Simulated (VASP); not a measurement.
# Sc2SbN (R-3m) in VASP: single point with PBE

Aim: the single point of Sc2SbN with PBE.

Everything below comes from runs of VASP 6.6.1. Logs are shortened: lines on timing, memory, paths and dates and some standing lists are left out, and cuts for length are marked.

## 1. Starting point

It takes space group R-3m (No. 166, trigonal). The conventional cell has a = 3.642 Å, b = 3.642 Å, c = 17.840 Å, α = 90.00°, β = 90.00°, γ = 120.00°. Around N (site symmetry -3m) lie 6 Sc at 2.58 Å. Around Sb (site symmetry -3m) lie 6 Sc at 2.58 Å. Around Sc (site symmetry 3m) lie 3 N at 2.58 Å and 3 Sb at 2.58 Å.

The cell was built by a generator and needn't be a form met in nature.

## 2. Single point, PBE

INCAR reads:

```
  ALGO = Normal
  EDIFF = 1E-6
  ENCUT = 520
  GGA = PE
  ISIF = 2
  ISMEAR = 0
  LASPH = T
  LCHARG = T
  LELF = T
  LREAL = F
  LVHAR = T
  LWAVE = F
  NBANDS = 24
  NELM = 60
  PREC = Accurate
  SIGMA = 0.1
```

KPOINTS reads:

```
k-points
0
Gamma
  6 6 6
```

POSCAR reads:

```
Sc2SbN
1.0
    1.8208000000      1.0512390000      5.9467080000
   -1.8208000000      1.0512390000      5.9467080000
    0.0000000000     -2.1024790000      5.9467080000
N Sb Sc
1 1 2
Direct
    1.0000000000      0.0000000000      0.0000000000
    0.5000000000      0.5000000000      0.5000000000
    0.2500000000      0.2500000000      0.2500000000
    0.7500000000      0.7500000000      0.7500000000
```

Potentials or basis: VASP PAW PBE potentials, release 64 (N, Sb, Sc_sv).

Run with:

```
cat potpaw_PBE.64/N/POTCAR potpaw_PBE.64/Sb/POTCAR potpaw_PBE.64/Sc_sv/POTCAR > POTCAR
mpirun -np 1 vasp_std > vasp.out
```

OUTCAR:

```text
EDIFF = 1E-6
   ENCUT = 520
   GGA = PE
   ISIF = 2
   ISMEAR = 0
   LASPH = T
   LREAL = F
   NELM = 60
   PREC = Accurate

 ion  position               nearest neighbor table
   1  0.000  0.000  0.000-   4 2.58   4 2.58   3 2.58   3 2.58   4 2.58   3 2.58
   2  0.500  0.500  0.500-   3 2.58   3 2.58   4 2.58   4 2.58   3 2.58   4 2.58
   3  0.250  0.250  0.250-   1 2.58   1 2.58   2 2.58   2 2.58   1 2.58   2 2.58
   4  0.750  0.750  0.750-   2 2.58   2 2.58   1 2.58   1 2.58   2 2.58   1 2.58

  LATTYP: Found a trigonal (rhomboedric) cell.
 ALAT       =     6.3074362551
 COS(alpha) =     0.8333333351

  Lattice vectors:

 A1 = (   1.8208000000,   1.0512390000,   5.9467080000)
 A2 = (  -1.8208000000,   1.0512390000,   5.9467080000)
 A3 = (   0.0000000000,  -2.1024790000,   5.9467080000)

Analysis of symmetry for initial positions (statically):
=====================================================================
 Subroutine PRICEL returns:
 Original cell was already a primitive cell.

 Routine SETGRP: Setting up the symmetry group for a
 trigonal (rhombohedral) supercell.

 Subroutine GETGRP returns: Found 12 space group operations
 (whereof 12 operations were pure point group operations)
 out of a pool of 12 trial point group operations.

The static configuration has the point symmetry D_3d.

Analysis of symmetry for dynamics (positions and initial velocities):
=====================================================================
 Subroutine PRICEL returns:
 Original cell was already a primitive cell.

 Routine SETGRP: Setting up the symmetry group for a
 trigonal (rhombohedral) supercell.

 Subroutine GETGRP returns: Found 12 space group operations
 (whereof 12 operations were pure point group operations)
 out of a pool of 12 trial point group operations.

The dynamic configuration has the point symmetry D_3d.

 Subroutine INISYM returns: Found 12 space group operations
 (whereof 12 operations are pure point group operations),
 and found     1 'primitive' translations

----------------------------------------------------------------------------------------

                                     Primitive cell

  volume of cell :      68.2954

  direct lattice vectors                    reciprocal lattice vectors
     1.820800000  1.051239000  5.946708000     0.274604569  0.158543028  0.056053431
    -1.820800000  1.051239000  5.946708000    -0.274604569  0.158543028  0.056053431
     0.000000000 -2.102479000  5.946708000     0.000000000 -0.317086055  0.056053404

  length of vectors
     6.307436255  6.307436255  6.307436403     0.322002404  0.322002404  0.322002408

  position of ions in fractional coordinates (direct lattice)
     0.000000000  0.000000000  0.000000000
     0.500000000  0.500000000  0.500000000
     0.250000000  0.250000000  0.250000000
     0.750000000  0.750000000  0.750000000

  ion indices of the primitive-cell ions
   primitive index   ion index
                 1           1
                 2           2
                 3           3
                 4           4

----------------------------------------------------------------------------------------

 KPOINTS: k-points

Automatic generation of k-mesh.
 Grid dimensions read from file:
 generate k-points for:    6    6    6

 Generating k-lattice:

  Cartesian coordinates                     Fractional coordinates (reciprocal lattice)
     0.045767428  0.026423838  0.009342238     0.166666667 -0.000000000  0.000000000
    -0.045767428  0.026423838  0.009342238    -0.000000000  0.166666667  0.000000000
     0.000000000 -0.052847676  0.009342234     0.000000000  0.000000000  0.166666667

  Length of vectors
     0.053667067  0.053667067  0.053667068

  Shift w.r.t. Gamma in fractional coordinates (k-lattice)
     0.000000000  0.000000000  0.000000000

 Subroutine IBZKPT returns following result:
 ===========================================

 Found     32 irreducible k-points:

 Following reciprocal coordinates:
            Coordinates               Weight
  0.000000  0.000000  0.000000      1.000000
  0.166667  0.000000 -0.000000      6.000000
  0.333333 -0.000000  0.000000      6.000000
  0.500000  0.000000 -0.000000      3.000000
  0.166667  0.166667 -0.000000      6.000000
  0.333333  0.166667 -0.000000     12.000000
[... 16 lines left out ...]
  0.500000  0.500000  0.166667      6.000000
 -0.333333  0.500000  0.166667     12.000000
 [... further k-points ...]
   k-points           NKPTS =     32   k-points in BZ     NKDIM =     32   number of bands    NBANDS=     24
   number of dos      NEDOS =    301   number of ions     NIONS =      4
   total plane-waves  NPLWV = 110592
   dimension x,y,z NGX =    48 NGY =   48 NGZ =   48
   dimension x,y,z NGXF=    96 NGYF=   96 NGZF=   96
   ions per type =               1   1   2
   NGX,Y,Z   is equivalent  to a cutoff of  12.65, 12.65, 12.65 a.u.
   NGXF,Y,Z  is equivalent  to a cutoff of  25.30, 25.30, 25.30 a.u.
 SYSTEM =  unknown system
   PREC   = accura    normal or accurate (medium, high low for compatibility)
   ISTART =      0    job   : 0-new  1-cont  2-samecut
   ICHARG =      2    charge: 1-file 2-atom 10-const
   ISPIN  =      1    spin polarized calculation?
   LNONCOLLINEAR =      F non collinear calculations
   LSORBIT =      F    spin-orbit coupling
   LASPH  =      T    aspherical Exc in radial PAW
   ENCUT  =  520.0 eV  38.22 Ry    6.18 a.u.  11.73 11.73 11.73*2*pi/ulx,y,z
   NELM   =     60;   NELMIN=  2; NELMDL= -5     # of ELM steps
   EDIFF  = 0.1E-05   stopping-criterion for ELM
   LREAL  =      F    real-space projection
   EDIFFG = 0.1E-04   stopping-criterion for IOM
   NSW    =      0    number of steps for IOM
   IBRION =     -1    ionic relax: 0-MD 1-quasi-New 2-CG
   NFREE  =      0    steps in history (QN), initial steepest desc. (CG)
   ISIF   =      2    stress and relaxation
   ISYM   =      2    0-nonsym 1-usesym 2-fastsym
   POTIM  = 0.5000    time-step for ionic-motion
   TEBEG  =    0.0;   TEEND  =   0.0 temperature during run
   PSTRESS=    0.0 pullay stress
   NELECT =      32.0000    total number of electrons
   NUPDOWN=      -1.0000    fix difference up-down
   EMIN   =  10.00;   EMAX   =-10.00  energy-range for DOS
   EFERMI =   0.00;   METHOD = LEGACY
   ISMEAR =     0;   SIGMA  =   0.10  broadening in eV -4-tet -1-fermi 0-gaus
   EFERMI_NEDOS =   21; number of points for ismear=-14 and -15
   IALGO  =     38    algorithm
   IMIX   =      4    mixing-type and parameters
     AMIX     =   0.40;   BMIX     =  1.00
     AMIX_MAG =   1.60;   BMIX_MAG =  1.00
  volume/ion in A,a.u.               =      17.07       115.22
  Fermi-wavevector in a.u.,A,eV,Ry     =   1.271533  2.402849 21.997842  1.616796
  Thomas-Fermi vector in A             =   2.404461
   LORBIT       =      0    0 simple, 1 ext, 2 COOP (PROOUT), +10 PAW based schemes
   GGA     = PE    functional components
   LHFCALC =     F    Hartree Fock is set to
   AEXX    =    0.0000 exact exchange contribution
   IVDW    =     0    specifies the selected vdW correction
   LEPSILON=     F    determine dielectric tensor
   LRPA    =     F    only Hartree local field effects (RPA)
 non-spin polarized calculation
 Gauss-broadening in eV      SIGMA  =   0.10
  energy-cutoff  :      520.00
  volume of cell :       68.30
 maximum number of plane-waves:      1855
   NGX = 23   NGY = 23   NGZ = 23

 number of electron      32.0000000 magnetization

 Free energy of the ion-electron system (eV)
  ---------------------------------------------------
  ext. energy  EPLUGINS =         0.00000000
  ---------------------------------------------------
  free energy    TOTEN  =       -26.45116611 eV

  energy without entropy =      -26.44814716  energy(sigma->0) =      -26.44965664

 E-fermi :   6.3780     XC(G=0): -10.9260

 val. band max:        6.3035818978   @ k =   0.1667   0.0000  -0.0000
 cond. band min:       6.4915648504   @ k =  -0.3333  -0.3333   0.1667
 fundamental gap:      0.1879829526
 Fermi energy:         6.3780067183

 k-point     1 :       0.0000    0.0000    0.0000
  band No.  band energies     occupation
      1     -42.6804      2.00000
      2     -42.6618      2.00000
      3     -21.4776      2.00000
      4     -21.2905      2.00000
      5     -21.2905      2.00000
      6     -21.2882      2.00000
[... 16 lines left out ...]
     23       9.3999      0.00000
     24      10.1702      0.00000

 k-point     2 :       0.1667    0.0000   -0.0000
  band No.  band energies     occupation
      1     -42.6760      2.00000
      2     -42.6593      2.00000
      3     -21.4585      2.00000
      4     -21.3328      2.00000
      5     -21.3185      2.00000
      6     -21.3036      2.00000
[... 16 lines left out ...]
     23       9.4618      0.00000
     24      10.0484      0.00000

 k-point     3 :       0.3333   -0.0000    0.0000
  band No.  band energies     occupation
      1     -42.6663      2.00000
      2     -42.6554      2.00000
      3     -21.4257      2.00000
      4     -21.3982      2.00000
      5     -21.3793      2.00000
      6     -21.3241      2.00000
[... 16 lines left out ...]
     23       9.9545      0.00000
     24      10.2899      0.00000

 k-point     4 :       0.5000    0.0000   -0.0000
  band No.  band energies     occupation
      1     -42.6597      2.00000
      2     -42.6552      2.00000
      3     -21.4458      2.00000
      4     -21.4278      2.00000
      5     -21.3590      2.00000
      6     -21.3338      2.00000
[... 16 lines left out ...]
     23      10.1059      0.00000
     24      10.4977      0.00000

 k-point     5 :       0.1667    0.1667   -0.0000
  band No.  band energies     occupation
      1     -42.6758      2.00000
      2     -42.6596      2.00000
      3     -21.4566      2.00000
      4     -21.3352      2.00000
      5     -21.3207      2.00000
      6     -21.3087      2.00000
[... 16 lines left out ...]
     23       9.6714      0.00000
     24      10.2443      0.00000

 k-point     6 :       0.3333    0.1667   -0.0000
  band No.  band energies     occupation
      1     -42.6686      2.00000
      2     -42.6565      2.00000
      3     -21.4320      2.00000
      4     -21.3788      2.00000
      5     -21.3664      2.00000
      6     -21.3215      2.00000
[... 16 lines left out ...]
     23       9.8614      0.00000
     24      10.5581      0.00000
[... 379 lines left out ...]
 k-point    21 :      -0.3333    0.3333    0.1667
  band No.  band energies     occupation
      1     -42.6592      2.00000
      2     -42.6557      2.00000
      3     -21.4490      2.00000
      4     -21.4208      2.00000
      5     -21.3572      2.00000
      6     -21.3479      2.00000
[... 16 lines left out ...]
     23      10.0964      0.00000
     24      10.7741      0.00000

 k-point    22 :      -0.1667    0.3333    0.1667
  band No.  band energies     occupation
      1     -42.6614      2.00000
      2     -42.6535      2.00000
      3     -21.4432      2.00000
      4     -21.4194      2.00000
      5     -21.3723      2.00000
      6     -21.3517      2.00000
[... 16 lines left out ...]
     23       9.9466      0.00000
     24      10.5987      0.00000

 k-point    23 :       0.5000    0.5000    0.1667
  band No.  band energies     occupation
      1     -42.6648      2.00000
      2     -42.6569      2.00000
      3     -21.4474      2.00000
      4     -21.4161      2.00000
      5     -21.3418      2.00000
      6     -21.3379      2.00000
[... 16 lines left out ...]
     23       9.9232      0.00000
     24      10.6425      0.00000

 k-point    24 :      -0.3333    0.5000    0.1667
  band No.  band energies     occupation
      1     -42.6600      2.00000
      2     -42.6548      2.00000
      3     -21.4569      2.00000
      4     -21.4269      2.00000
      5     -21.3611      2.00000
      6     -21.3404      2.00000
[... 16 lines left out ...]
     23      10.1448      0.00000
     24      10.6123      0.00000

 [... further k-points ...]

------------------------ aborting loop because EDIFF is reached ----------------------------------------

  FORCE on cell =-STRESS in cart. coord.  units (eV):
  Direction    XX          YY          ZZ          XY          YZ          ZX
  --------------------------------------------------------------------------------------
  -------------------------------------------------------------------------------------
  Total        6.8854897      6.8854892      5.9874610     -0.0000000     -0.0000003      0.0000000
  in kB      161.5301900    161.5301787    140.4628790     -0.0000000     -0.0000079      0.0000000
  external PRESSURE =     154.5077492 kB  Pullay stress =       0.0000000 kB

 VOLUME and BASIS-vectors are now :
 -----------------------------------------------------------------------------
  energy-cutoff  :      520.00
  volume of cell :       68.30
      direct lattice vectors                 reciprocal lattice vectors
     1.820800000  1.051239000  5.946708000     0.274604569  0.158543028  0.056053431
    -1.820800000  1.051239000  5.946708000    -0.274604569  0.158543028  0.056053431
     0.000000000 -2.102479000  5.946708000     0.000000000 -0.317086055  0.056053404

 POSITION                                       TOTAL-FORCE (eV/Angst)
 -----------------------------------------------------------------------------------
      0.00000      0.00000      0.00000        -0.000000      0.000000      0.000000
      0.00000     -0.00000      8.92006         0.000000      0.000000     -0.000000
      0.00000     -0.00000      4.46003        -0.000000     -0.000000      6.743640
      0.00000     -0.00000     13.38009        -0.000000      0.000000     -6.743640
 -----------------------------------------------------------------------------------
    total drift:                                0.000000      0.000000     -0.000000

  FREE ENERGIE OF THE ION-ELECTRON SYSTEM (eV)
  ---------------------------------------------------
  free  energy   TOTEN  =       -26.4511661111 eV

  energy  without entropy=      -26.4481471645  energy(sigma->0) =      -26.44965664
```

It took 1.9 min on 1 thread of Intel Xeon Platinum 8488C (Sapphire Rapids), shared host; peak memory 0.35 GiB.

What came out:

| Quantity | Value |
| --- | --- |
| Free energy | -26.4512 eV |
| Pressure | 15.5 GPa |
| Largest force | 6.744 eV/Å |
| Band gap on the k mesh | none (metal or under the smearing width) |

Forces on the atoms (eV/Å):
```
N    0.000  0.000  0.000
Sb   0.000  0.000  0.000
Sc   0.000  0.000  6.744
Sc   0.000  0.000 -6.744
```

Levels at points of the mesh, in eV from the Fermi level:
| k point | band 12 | band 13 | band 14 | band 15 | band 16 | band 17 | band 18 | band 19 | band 20 | band 21 |
| --- | --- | --- | --- | --- | --- | --- | --- | --- | --- | --- |
| (0.00, 0.00, 0.00) | -1.79 | -1.79 | 0.66 | 0.88 | 0.88 | 1.26 | 1.37 | 1.37 | 2.16 | 2.16 |
| (0.50, 0.00, 0.00) | -2.75 | -2.31 | -2.10 | -1.43 | -1.24 | 1.05 | 2.01 | 3.14 | 3.34 | 3.38 |
| (0.50, 0.50, 0.00) | -3.15 | -1.84 | -1.77 | -0.63 | -0.60 | -0.47 | 2.91 | 2.98 | 3.02 | 3.55 |
| (0.50, 0.50, 0.50) | -1.90 | -1.08 | -1.08 | -0.75 | -0.75 | 1.85 | 1.85 | 1.99 | 2.37 | 2.42 |

Caveat: so large a pressure means that the cell lies far from this level's equilibrium, or that cutoff or potentials fall short; forces of over 1 eV/Å show positions far from the minimum, so gaps and moduli don't describe the material at rest. Spin-orbit coupling is left out, which matters for the levels of Sb.
